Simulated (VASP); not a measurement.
Consider the following.

```
AlPd
1.0
    4.75777     0.00000     0.00000
    0.00000     4.75777     0.00000
    0.00000     0.00000     4.75777
Al Pd
4 4
Direct
  0.84445   0.84445   0.84445
  0.65555   0.15555   0.34445
  0.34445   0.65555   0.15555
  0.15555   0.34445   0.65555
  0.14823   0.14823   0.14823
  0.35177   0.85177   0.64823
  0.64823   0.35177   0.85177
  0.85177   0.64823   0.35177
```

These are PBEsol GGA, VASP's PBE PAW potentials (set 64) (plane waves; VASP 6.6.1) values and carry that method's errors. Numerical set-up: 300 eV cut-off, 5×5×5 Γ-centred mesh, Gaussian smearing of 0.20 eV, potentials Al Pd.

At this cut-off the stress carries a Pulay error, which pulls relaxed volumes low. Energy and stress use the plane-wave basis of the starting cell.

Task: The ions, cell shape and volume are relaxed. Give the cell that the relaxation ends in.

Result: 
```
AlPd
1.0
    4.85117     0.00000     0.00000
    0.00000     4.85117     0.00000
    0.00000     0.00000     4.85117
Al Pd
4 4
Direct
  0.84431   0.84431   0.84431
  0.65569   0.15569   0.34431
  0.34431   0.65569   0.15569
  0.15569   0.34431   0.65569
  0.14749   0.14749   0.14749
  0.35251   0.85251   0.64749
  0.64749   0.35251   0.85251
  0.85251   0.64749   0.35251
```
Space group P2_13 (198), at a tolerance of 0.03 Å.

Task: How do energy and volume change from the first to the last step?

Result: The energy (σ→0) changes by -26.4 meV/atom and the volume by +6.0 %, in 8 ionic steps.

The structure comes from a computed database's AlPd entry (P2_13); how it stands against other phases isn't given here. The starting cell was scaled from that entry and is compressed (a pressure of about 11 GPa at the first step), so the energy and volume changes mostly reflect that compression. This run relaxes it. Symmetry was kept, so distortions that lower it aren't found. The run is one of a series of settings (EDIFFG = -0.01, IBRION = 2, ISIF = 3, NSW = 50 against the base run), some of them coarse on purpose.
